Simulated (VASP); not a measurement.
Level of theory: vdW-DF2, VASP's PBE PAW potentials (set 64) (plane waves; VASP).

The input files of a VASP run:

### KPOINTS
```
Automatic mesh
0
G
 13 13 13
```

**INCAR**
```
SYSTEM = TiN
PREC = Accurate; ENCUT = 520; LREAL = .False.
LASPH = .True.
EDIFF = 1E-6; NELM = 100; ALGO = Normal
LMAXMIX = 4
ISMEAR = 1; SIGMA = 0.1
GGA = ML; LUSE_VDW = .True.; AGGAC = 0.0
ZAB_VDW = -1.8867
IBRION = 2; NSW = 60; ISIF = 3
EDIFFG = -0.01
LWAVE = .False.; LCHARG = .False.
```

### POSCAR
```
TiN
1.0
  0.0000000000   2.1630681243   2.1630681243
  2.1630681243   0.0000000000   2.1630681243
  2.1630681243   2.1630681243   0.0000000000
Ti N
1 1
Cart
  0.0000000000   0.0000000000   0.0000000000
  2.1630681243   2.1630681243   2.1630681243
```

POTCAR, in this order: Ti_sv N (PBE.64 set). Program: vasp_std.

The run wrote:

File OUTCAR:
```
 ion  position               nearest neighbor table
   1  0.000  0.000  0.000-   2 2.16   2 2.16   2 2.16   2 2.16   2 2.16   2 2.16
   2  0.500  0.500  0.500-   1 2.16   1 2.16   1 2.16   1 2.16   1 2.16   1 2.16
  LATTYP: Found a face centered cubic cell.
 ALAT       =     4.3261362486
 Subroutine PRICEL returns:
 Original cell was already a primitive cell.
 Subroutine GETGRP returns: Found 48 space group operations
The static configuration has the point symmetry O_h .
The dynamic configuration has the point symmetry O_h .
 Subroutine INISYM returns: Found 48 space group operations
 Subroutine IBZKPT returns following result:
 Found     84 irreducible k-points:

 Following reciprocal coordinates:
            Coordinates               Weight
  0.000000  0.000000  0.000000      1.000000
  0.076923  0.000000  0.000000      8.000000
  0.153846  0.000000  0.000000      8.000000
  0.230769  0.000000  0.000000      8.000000
  0.307692  0.000000  0.000000      8.000000
  0.384615  0.000000  0.000000      8.000000
  0.461538  0.000000  0.000000      8.000000
  0.076923  0.076923  0.000000      6.000000
  0.153846  0.076923  0.000000     24.000000
  0.230769  0.076923  0.000000     24.000000
  0.307692  0.076923  0.000000     24.000000
  0.384615  0.076923  0.000000     24.000000
  0.461538  0.076923  0.000000     24.000000
 -0.461538  0.076923  0.000000     24.000000
 -0.384615  0.076923  0.000000     24.000000
 -0.307692  0.076923  0.000000     24.000000
 -0.230769  0.076923  0.000000     24.000000
 -0.153846  0.076923  0.000000     24.000000
 -0.076923  0.076923  0.000000     12.000000
  0.153846  0.153846  0.000000      6.000000
  0.230769  0.153846  0.000000     24.000000
  0.307692  0.153846  0.000000     24.000000
  0.384615  0.153846  0.000000     24.000000
  0.461538  0.153846  0.000000     24.000000
 -0.461538  0.153846  0.000000     24.000000
 -0.384615  0.153846  0.000000     24.000000
 -0.307692  0.153846  0.000000     24.000000
 -0.230769  0.153846  0.000000     24.000000
 -0.153846  0.153846  0.000000     12.000000
  0.230769  0.230769  0.000000      6.000000
  0.307692  0.230769  0.000000     24.000000
  0.384615  0.230769  0.000000     24.000000
  0.461538  0.230769  0.000000     24.000000
 -0.461538  0.230769  0.000000     24.000000
 -0.384615  0.230769  0.000000     24.000000
 -0.307692  0.230769  0.000000     24.000000
 -0.230769  0.230769  0.000000     12.000000
  0.307692  0.307692  0.000000      6.000000
  0.384615  0.307692  0.000000     24.000000
  0.461538  0.307692  0.000000     24.000000
   k-points           NKPTS =     84   k-points in BZ     NKDIM =     84   number of bands    NBANDS=     12
   number of dos      NEDOS =    301   number of ions     NIONS =      2
   total plane-waves  NPLWV =  13824
   dimension x,y,z NGX =    24 NGY =   24 NGZ =   24
   dimension x,y,z NGXF=    48 NGYF=   48 NGZF=   48
   ions per type =               1   1
   PREC   = accura    normal or accurate (medium, high low for compatibility)
   ISTART =      0    job   : 0-new  1-cont  2-samecut
   ICHARG =      2    charge: 1-file 2-atom 10-const
   ISPIN  =      1    spin polarized calculation?
   LNONCOLLINEAR =      F non collinear calculations
   LSORBIT =      F    spin-orbit coupling
   INIWAV =      1    electr: 0-lowe 1-rand  2-diag
   ENCUT  =  520.0 eV  38.22 Ry    6.18 a.u.   5.69  5.69  5.69*2*pi/ulx,y,z
   NELM   =    100;   NELMIN=  2; NELMDL= -5     # of ELM steps
   EDIFF  = 0.1E-05   stopping-criterion for ELM
   LREAL  =      F    real-space projection
   NLSPLINE    = F    spline interpolate recip. space projectors
   LMAXMIX     =    4 max onsite mixed and CHGCAR
...
```

**OSZICAR**
```
       N       E                     dE             d eps       ncg     rms          rms(c)
DAV:   1     0.149160002668E+03    0.14916E+03   -0.90083E+03  2016   0.166E+03
DAV:   2    -0.675758614032E+01   -0.15592E+03   -0.14981E+03  2176   0.419E+02
DAV:   3    -0.198169701376E+02   -0.13059E+02   -0.12788E+02  2384   0.119E+02
DAV:   4    -0.205572711241E+02   -0.74030E+00   -0.72626E+00  2936   0.265E+01
DAV:   5    -0.205731821079E+02   -0.15911E-01   -0.15907E-01  2468   0.359E+00    0.176E+01
DAV:   6    -0.150609130745E+02    0.55123E+01   -0.42049E+01  2568   0.725E+01    0.768E+00
DAV:   7    -0.145120159209E+02    0.54890E+00   -0.62589E+00  2636   0.302E+01    0.457E+00
DAV:   8    -0.144702191189E+02    0.41797E-01   -0.17236E-01  2284   0.532E+00    0.306E+00
DAV:   9    -0.144777384324E+02   -0.75193E-02   -0.34435E-01  2588   0.690E+00    0.125E+00
DAV:  10    -0.144604584747E+02    0.17280E-01   -0.11078E-01  2548   0.434E+00    0.554E-01
DAV:  11    -0.144586322345E+02    0.18262E-02   -0.86528E-03  2424   0.909E-01    0.947E-02
DAV:  12    -0.144586825109E+02   -0.50276E-04   -0.45408E-04  2560   0.249E-01    0.744E-02
DAV:  13    -0.144586586945E+02    0.23816E-04   -0.70773E-04  2588   0.347E-01    0.437E-02
DAV:  14    -0.144586344055E+02    0.24289E-04   -0.73532E-05  2512   0.113E-01    0.863E-03
DAV:  15    -0.144586354829E+02   -0.10774E-05   -0.29738E-06  2304   0.195E-02    0.667E-03
DAV:  16    -0.144586359576E+02   -0.47471E-06   -0.15844E-06  1564   0.156E-02
   1 F= -.14458636E+02 E0= -.14458495E+02  d E =-.144586E+02
```

OUTCAR:
```
------------------------ aborting loop because EDIFF is reached ----------------------------------------
  FORCE on cell =-STRESS in cart. coord.  units (eV):
  Direction    XX          YY          ZZ          XY          YZ          ZX
  --------------------------------------------------------------------------------------
  Total        0.0074966      0.0074966      0.0074966      0.0000000     -0.0000000     -0.0000000
  in kB        0.5933784      0.5933784      0.5933784      0.0000000     -0.0000000     -0.0000000
  external PRESSURE =       0.5933784 kB  Pullay stress =       0.0000000 kB
  volume of cell :       20.24
      direct lattice vectors                 reciprocal lattice vectors
     0.000000000  2.163068124  2.163068124    -0.231153145  0.231153145  0.231153145
     2.163068124  0.000000000  2.163068124     0.231153145 -0.231153145  0.231153145
     2.163068124  2.163068124  0.000000000     0.231153145  0.231153145 -0.231153145
 POSITION                                       TOTAL-FORCE (eV/Angst)
 -----------------------------------------------------------------------------------
      0.00000      0.00000      0.00000         0.000000      0.000000      0.000000
      2.16307      2.16307      2.16307        -0.000000     -0.000000      0.000000
 -----------------------------------------------------------------------------------
    total drift:                                0.000000     -0.000000     -0.000000
  FREE ENERGIE OF THE ION-ELECTRON SYSTEM (eV)
  ---------------------------------------------------
  free  energy   TOTEN  =       -14.4586359576 eV

  energy  without entropy=      -14.4582123479  energy(sigma->0) =      -14.45849475

 reached required accuracy - stopping structural energy minimisation
```
(Selected blocks of OUTCAR.)

The compound is TiN in the rock salt structure. It was relaxed first, which changed the volume by +6 %. The start is the result of an earlier pass. The electron count is odd and the run is not spin-polarised, which forces a metal.
